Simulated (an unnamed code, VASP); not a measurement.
Given: the input of a run of VASP 6.6.1 on Ti2O.

Contents of INCAR:

```
SYSTEM = Ti2O
ALGO = Normal
EDIFF = 1E-7
ENCUT = 520
GGA = PS
ISIF = 2
ISMEAR = -1
LASPH = .TRUE.
LCHARG = .FALSE.
LREAL = .FALSE.
LWAVE = .FALSE.
NBANDS = 22
NELM = 80
PREC = Accurate
SIGMA = 0.05
```

Contents of KPOINTS:

```
k-points
0
G
  10 10 6
  0 0 0
```

File POSCAR:

```
Ti2O
1.0
    2.9194000000      0.0000000000      0.0000000000
   -1.4597000000      2.5282745638      0.0000000000
    0.0000000000      0.0000000000      4.7130000000
Ti O
2 1
Direct
    0.3333333333      0.6666666667      0.7212600000
    0.6666666667      0.3333333333      0.2787400000
    0.0000000000      0.0000000000      0.0000000000
```

Potentials or basis: VASP PAW PBE potentials, release 64 (Ti_sv, O).

Launch:

```bash
$ cat potpaw_PBE.64/Ti_sv/POTCAR potpaw_PBE.64/O/POTCAR > POTCAR
$ mpirun -np 1 vasp_std > vasp.out
```

**Question.** Translate it to the unnamed code. Potentials there: unnamed-code PAW.

**Answer.** As run (the cutoff follows the program's own potentials):

The input input.yaml:

```yaml
crystal:
  lattice:
    - [2.9194, 0.0, 0.0]
    - [-1.4597, 2.5282745638, 0.0]
    - [0.0, 0.0, 4.713]
  atoms:
    - { symbol: Ti, position: [0.3333333333, 0.6666666667, 0.72126] }
    - { symbol: Ti, position: [0.6666666667, 0.3333333333, 0.27874] }
    - { symbol: O, position: [0.0, 0.0, 0.0] }
hamiltonian:
  xc: pbesol
  pseudopotentials: { kind: paw }
kpoints:
  mp_grid: { grid: [10, 10, 6] }
scf:
  occupations: { method: fermi_dirac, width: 0.05 }
output:
  forces: true
  stress: true
  eigenvalues: true
```

Potentials or basis: unnamed-code PAW.

Run with:

```sh
$ dft run input.yaml --threads 1 --pin off --max-ram 3584MiB --backend cpu --events-out ev --progress --plain --runs-dir out
```

Both were run:

|  | VASP | unnamed code | unnamed code less VASP |
| --- | --- | --- | --- |
| gap on the k mesh at the Fermi level (eV) | none | none | - |
| pressure (GPa) | 4.7 | 4.4 | -0.22 |
| largest component of the traceless stress (GPa) | 3.32 | 3.31 | -0.014 |
| rms of the force components (eV/Å) | 0.604 | 0.627 | +0.0223 |

Atom by atom the forces differ by 0.022 eV/Å (rms over components). A gap of «none» marks a metal or a gap that the smearing closes. With one functional, cell and mesh, what is left measures potentials, basis and numerics.

Caveats: semilocal functionals often make such compounds metallic where correlation or magnetic order opens a gap, which also shifts bond lengths; the PAW data sets were made with another functional, which shifts forces and pressure a little (VASP); the pressure holds a Pulay correction of +0.4 GPa for the finite cutoff (unnamed code); the PAW data sets come from PBE, with cores solved anew for the run's functional, which leaves a small shift of forces and pressure (unnamed code); forces of over 1 eV/Å show positions far from the minimum, so gaps and moduli don't describe the material at rest (unnamed code).

Run times:

|  | VASP | unnamed code |
| --- | --- | --- |
| wall time | not given | 1.8 s |
| run on | 1 core | 1 thread |
| processor | Intel Xeon 6975P-C (Granite Rapids) | Intel Xeon at 2.3 GHz |
| launch command | `mpirun -np 1 vasp_std > vasp.out` | `dft run input.yaml --threads 1 --pin off --max-ram 3584MiB --backend cpu --events-out ev --progress --plain --runs-dir out` |

Each run was timed once on a host shared with other jobs, which can slow it. A run may also have computed things that aren't shown. The unnamed code was a development build. These times show the scale of the cost.
